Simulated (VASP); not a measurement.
# BeSe2 (I4/mmm) in VASP: further runs

One crystal, BeSe2, is run at these levels: PBEsol; tasks: single point, relaxation of cell and atoms.

Program: VASP 6.6.1. These are calculated values, not measurements. Logs are shortened: lines on timing, memory, paths and dates and some standing lists are left out, and cuts for length are marked.

### Step 1. The structure

It takes space group I4/mmm (No. 139, tetragonal). Conventional cell: a = 3.167 Å, b = 3.167 Å, c = 10.284 Å, α = 90.00°, β = 90.00°, γ = 90.00°. Be (site symmetry 4/mmm) is surrounded by 8 Se at 2.58 Å. Se (site symmetry 4mm) is surrounded by 1 Se at 2.56 Å and 4 Be at 2.58 Å.

The cell was built by a generator and needn't be a form met in nature.

### Step 2. Single point, PBEsol

INCAR reads:

```
ALGO = Normal
EDIFF = 1E-6
ENCUT = 520
GGA = PS
ISIF = 2
ISMEAR = 0
LASPH = True
LCHARG = False
LREAL = False
LWAVE = False
NBANDS = 14
NELM = 80
PREC = Accurate
SIGMA = 0.03
```

KPOINTS reads:

```
k-points
0
Gamma
  8 8 8
```

POSCAR reads:

```
BeSe2
1.0
   -1.5835484878      1.5835484878      5.1418256634
    1.5835484878     -1.5835484878      5.1418256634
    1.5835484878      1.5835484878     -5.1418256634
Be Se
1 2
Direct
    0.0000000000      0.0000000000      0.0000000000
    0.3753108700      0.3753108700      0.0000000000
    0.6246891300      0.6246891300      0.0000000000
```

Potentials or basis: VASP PAW PBE potentials, release 64 (Be, Se).

Started as:

```console
$ cat potpaw_PBE.64/Be/POTCAR potpaw_PBE.64/Se/POTCAR > POTCAR
$ mpirun -np 1 vasp_std > vasp.out
```

OUTCAR:

```text
EDIFF = 1E-6
   ENCUT = 520
   GGA = PS
   ISIF = 2
   ISMEAR = 0
   LASPH = True
   LREAL = False
   NELM = 80
   PREC = Accurate

 ion  position               nearest neighbor table
   1  0.000  0.000  0.000-   3 2.58   3 2.58   3 2.58   2 2.58   3 2.58   2 2.58   2 2.58   2 2.58

   2  0.375  0.375  0.000-   3 2.56   1 2.58   1 2.58   1 2.58   1 2.58
   3  0.625  0.625  0.000-   2 2.56   1 2.58   1 2.58   1 2.58   1 2.58

  LATTYP: Found a body centered tetragonal cell.
 ALAT       =     3.1670969756
 C/A-ratio  =     3.2470276111

  Lattice vectors:

 A1 = (  -1.5835484878,   1.5835484878,   5.1418256634)
 A2 = (   1.5835484878,  -1.5835484878,   5.1418256634)
 A3 = (   1.5835484878,   1.5835484878,  -5.1418256634)

Analysis of symmetry for initial positions (statically):
=====================================================================
 Subroutine PRICEL returns:
 Original cell was already a primitive cell.

 Routine SETGRP: Setting up the symmetry group for a
 body centered tetragonal supercell.

 Subroutine GETGRP returns: Found 16 space group operations
 (whereof 16 operations were pure point group operations)
 out of a pool of 16 trial point group operations.

The static configuration has the point symmetry D_4h.

Analysis of symmetry for dynamics (positions and initial velocities):
=====================================================================
 Subroutine PRICEL returns:
 Original cell was already a primitive cell.

 Routine SETGRP: Setting up the symmetry group for a
 body centered tetragonal supercell.

 Subroutine GETGRP returns: Found 16 space group operations
 (whereof 16 operations were pure point group operations)
 out of a pool of 16 trial point group operations.

The dynamic configuration has the point symmetry D_4h.

 Subroutine INISYM returns: Found 16 space group operations
 (whereof 16 operations are pure point group operations),
 and found     1 'primitive' translations

----------------------------------------------------------------------------------------

                                     Primitive cell

  volume of cell :      51.5751

  direct lattice vectors                    reciprocal lattice vectors
    -1.583548488  1.583548488  5.141825663     0.000000000  0.315746568  0.097241726
     1.583548488 -1.583548488  5.141825663     0.315746568  0.000000000  0.097241726
     1.583548488  1.583548488 -5.141825663     0.315746568  0.315746568  0.000000000

  length of vectors
     5.608352947  5.608352947  5.608352947     0.330381368  0.330381368  0.446533078

  position of ions in fractional coordinates (direct lattice)
     0.000000000  0.000000000  0.000000000
     0.375310870  0.375310870  0.000000000
     0.624689130  0.624689130  0.000000000

  ion indices of the primitive-cell ions
   primitive index   ion index
                 1           1
                 2           2
                 3           3

----------------------------------------------------------------------------------------

 KPOINTS: k-points

Automatic generation of k-mesh.
 Grid dimensions read from file:
 generate k-points for:    8    8    8

 Generating k-lattice:

  Cartesian coordinates                     Fractional coordinates (reciprocal lattice)
     0.000000000  0.039468321  0.012155216     0.125000000  0.000000000 -0.000000000
     0.039468321  0.000000000  0.012155216     0.000000000  0.125000000 -0.000000000
     0.039468321  0.039468321  0.000000000     0.000000000  0.000000000  0.125000000

  Length of vectors
     0.041297671  0.041297671  0.055816635

  Shift w.r.t. Gamma in fractional coordinates (k-lattice)
     0.000000000  0.000000000  0.000000000

 Subroutine IBZKPT returns following result:
 ===========================================

 Found     59 irreducible k-points:

 Following reciprocal coordinates:
            Coordinates               Weight
  0.000000  0.000000  0.000000      1.000000
  0.125000  0.000000 -0.000000      8.000000
  0.250000  0.000000 -0.000000      8.000000
  0.375000  0.000000 -0.000000      8.000000
  0.500000  0.000000 -0.000000      4.000000
  0.125000  0.125000 -0.000000      8.000000
[... 16 lines left out ...]
  0.250000  0.125000  0.125000     16.000000
  0.375000  0.125000  0.125000      8.000000
 [... further k-points ...]
   k-points           NKPTS =     59   k-points in BZ     NKDIM =     59   number of bands    NBANDS=     14
   number of dos      NEDOS =    301   number of ions     NIONS =      3
   total plane-waves  NPLWV =  74088
   dimension x,y,z NGX =    42 NGY =   42 NGZ =   42
   dimension x,y,z NGXF=    84 NGYF=   84 NGZF=   84
   ions per type =               1   2
   NGX,Y,Z   is equivalent  to a cutoff of  12.45, 12.45, 12.45 a.u.
   NGXF,Y,Z  is equivalent  to a cutoff of  24.90, 24.90, 24.90 a.u.
 SYSTEM =  unknown system
   PREC   = accura    normal or accurate (medium, high low for compatibility)
   ISTART =      0    job   : 0-new  1-cont  2-samecut
   ICHARG =      2    charge: 1-file 2-atom 10-const
   ISPIN  =      1    spin polarized calculation?
   LNONCOLLINEAR =      F non collinear calculations
   LSORBIT =      F    spin-orbit coupling
   LASPH  =      T    aspherical Exc in radial PAW
   ENCUT  =  520.0 eV  38.22 Ry    6.18 a.u.  10.43 10.43 10.43*2*pi/ulx,y,z
   NELM   =     80;   NELMIN=  2; NELMDL= -5     # of ELM steps
   EDIFF  = 0.1E-05   stopping-criterion for ELM
   LREAL  =      F    real-space projection
   EDIFFG = 0.1E-04   stopping-criterion for IOM
   NSW    =      0    number of steps for IOM
   IBRION =     -1    ionic relax: 0-MD 1-quasi-New 2-CG
   NFREE  =      0    steps in history (QN), initial steepest desc. (CG)
   ISIF   =      2    stress and relaxation
   ISYM   =      2    0-nonsym 1-usesym 2-fastsym
   POTIM  = 0.5000    time-step for ionic-motion
   TEBEG  =    0.0;   TEEND  =   0.0 temperature during run
   PSTRESS=    0.0 pullay stress
   NELECT =      14.0000    total number of electrons
   NUPDOWN=      -1.0000    fix difference up-down
   EMIN   =  10.00;   EMAX   =-10.00  energy-range for DOS
   EFERMI =   0.00;   METHOD = LEGACY
   ISMEAR =     0;   SIGMA  =   0.03  broadening in eV -4-tet -1-fermi 0-gaus
   EFERMI_NEDOS =   21; number of points for ismear=-14 and -15
   IALGO  =     38    algorithm
   IMIX   =      4    mixing-type and parameters
     AMIX     =   0.40;   BMIX     =  1.00
     AMIX_MAG =   1.60;   BMIX_MAG =  1.00
  volume/ion in A,a.u.               =      17.19       116.02
  Fermi-wavevector in a.u.,A,eV,Ry     =   1.059996  2.003102 15.287386  1.123591
  Thomas-Fermi vector in A             =   2.195361
   LORBIT       =      0    0 simple, 1 ext, 2 COOP (PROOUT), +10 PAW based schemes
   GGA     = PS    functional components
   LHFCALC =     F    Hartree Fock is set to
   AEXX    =    0.0000 exact exchange contribution
   IVDW    =     0    specifies the selected vdW correction
   LEPSILON=     F    determine dielectric tensor
   LRPA    =     F    only Hartree local field effects (RPA)
 non-spin polarized calculation
 Gauss-broadening in eV      SIGMA  =   0.03
  energy-cutoff  :      520.00
  volume of cell :       51.58
 maximum number of plane-waves:      1408
 NGX is ok and might be reduce to    42
   NGX = 21   NGY = 21   NGZ = 21

 number of electron      14.0000001 magnetization

 Free energy of the ion-electron system (eV)
  ---------------------------------------------------
  ext. energy  EPLUGINS =         0.00000000
  ---------------------------------------------------
  free energy    TOTEN  =       -10.89735253 eV

  energy without entropy =      -10.89621129  energy(sigma->0) =      -10.89678191

 E-fermi :   5.7214     XC(G=0): -10.3566

 val. band max:        5.7091115465   @ k =   0.3750   0.1250  -0.0000
 cond. band min:       5.7367348116   @ k =   0.5000   0.5000   0.3750
 fundamental gap:      0.0276232651
 Fermi energy:         5.7213679986

 k-point     1 :       0.0000    0.0000    0.0000
  band No.  band energies     occupation
      1     -10.6430      2.00000
      2      -7.4159      2.00000
      3      -1.6371      2.00000
      4       3.9901      2.00000
      5       3.9901      2.00000
      6       5.6079      2.00000
      7       5.6079      2.00000
      8       6.4716      0.00000
      9       7.5563      0.00000
     10      11.0109      0.00000
     11      11.0660      0.00000
     12      12.7489      0.00000
     13      13.7361      0.00000
     14      13.7361      0.00000

 k-point     2 :       0.1250    0.0000   -0.0000
  band No.  band energies     occupation
      1     -10.4751      2.00000
      2      -7.3382      2.00000
      3      -1.3878      2.00000
      4       2.5300      2.00000
      5       4.0101      2.00000
      6       4.1322      2.00000
      7       5.7857      0.00244
      8       7.1115      0.00000
      9       8.3998      0.00000
     10      11.2056      0.00000
     11      11.9574      0.00000
     12      13.1733      0.00000
     13      13.2036      0.00000
     14      13.8901      0.00000

 k-point     3 :       0.2500    0.0000   -0.0000
  band No.  band energies     occupation
      1     -10.0131      2.00000
      2      -7.1340      2.00000
      3      -0.7514      2.00000
      4       0.3156      2.00000
      5       2.1354      2.00000
      6       4.5353      2.00000
      7       6.2481      0.00000
      8       7.0419      0.00000
      9       9.1156      0.00000
     10      10.8719      0.00000
     11      11.8929      0.00000
     12      11.9402      0.00000
     13      14.9041      0.00000
     14      15.3637      0.00000
[... 324 lines left out ...]
 k-point    23 :       0.2500    0.1250    0.1250
  band No.  band energies     occupation
      1      -8.8692      2.00000
      2      -6.4279      2.00000
      3      -0.8653      2.00000
      4       0.3424      2.00000
      5       1.2725      2.00000
      6       1.9830      2.00000
      7       3.6659      2.00000
      8       6.5250      0.00000
      9       7.3685      0.00000
     10      10.0564      0.00000
     11      10.4091      0.00000
     12      11.4677      0.00000
     13      14.8012      0.00000
     14      15.9138      0.00000

 k-point    24 :       0.3750    0.1250    0.1250
  band No.  band energies     occupation
      1      -8.5724      2.00000
      2      -6.3256      2.00000
      3      -1.5270      2.00000
      4       0.2014      2.00000
      5       1.3926      2.00000
      6       2.3373      2.00000
      7       4.0351      2.00000
      8       5.8915      0.00000
      9       6.9311      0.00000
     10       9.1906      0.00000
     11      10.0026      0.00000
     12      11.3939      0.00000
     13      14.5616      0.00000
     14      16.6855      0.00000

 [... further k-points ...]
[... 5 lines left out ...]
  --------------------------------------------------------------------------------------
  -------------------------------------------------------------------------------------
  Total        0.0558113      0.0558113      0.0913355      0.0000000     -0.0000000      0.0000000
  in kB        1.7337754      1.7337754      2.8373322      0.0000000     -0.0000000      0.0000000
  external PRESSURE =       2.1016277 kB  Pullay stress =       0.0000000 kB

 VOLUME and BASIS-vectors are now :
 -----------------------------------------------------------------------------
  energy-cutoff  :      520.00
  volume of cell :       51.58
      direct lattice vectors                 reciprocal lattice vectors
    -1.583548488  1.583548488  5.141825663     0.000000000  0.315746568  0.097241726
     1.583548488 -1.583548488  5.141825663     0.315746568  0.000000000  0.097241726
     1.583548488  1.583548488 -5.141825663     0.315746568  0.315746568  0.000000000

 POSITION                                       TOTAL-FORCE (eV/Angst)
 -----------------------------------------------------------------------------------
      0.00000      0.00000      0.00000         0.000000      0.000000     -0.000000
      0.00000      0.00000      3.85957         0.000000      0.000000     -0.027454
      0.00000      0.00000      6.42409        -0.000000     -0.000000      0.027454
 -----------------------------------------------------------------------------------
    total drift:                                0.000000     -0.000000      0.000000

  FREE ENERGIE OF THE ION-ELECTRON SYSTEM (eV)
  ---------------------------------------------------
  free  energy   TOTEN  =       -10.8973525280 eV

  energy  without entropy=      -10.8962112908  energy(sigma->0) =      -10.89678191
```

Run time: 44 s. Hardware: 1 thread of Intel Xeon 6975P-C (Granite Rapids), shared host; peak memory 0.26 GiB.

What came out:

| Item | Value |
| --- | --- |
| Free energy | -10.8974 eV |
| Pressure | 0.2 GPa |
| Largest force | 0.027 eV/Å |
| Band gap on the k mesh | none (metal or under the smearing width) |

Forces in eV/Å, atoms in the order of the input:
```
Be   0.000  0.000  0.000
Se   0.000  0.000 -0.027
Se   0.000  0.000  0.027
```

Levels at points of the mesh, in eV from the Fermi level:
```csv
k point,band 3,band 4,band 5,band 6,band 7,band 8,band 9,band 10,band 11,band 12
"(0.00, 0.00, 0.00)",-7.36,-1.73,-1.73,-0.11,-0.11,0.75,1.83,5.29,5.34,7.03
"(0.50, 0.00, 0.00)",-7.80,-6.27,-4.08,-0.35,-0.28,1.26,3.98,4.04,4.40,6.78
"(0.50, 0.50, 0.00)",-6.74,-6.19,-4.41,-3.92,-2.98,-0.91,0.11,2.28,2.52,5.42
"(0.50, 0.50, 0.50)",-4.34,-2.24,-2.20,-2.20,0.91,0.91,1.85,4.42,4.64,6.76
```

Caveat: the PAW data sets were made with another functional, which shifts forces and pressure a little.

(Part 1 of 2 ends here.)
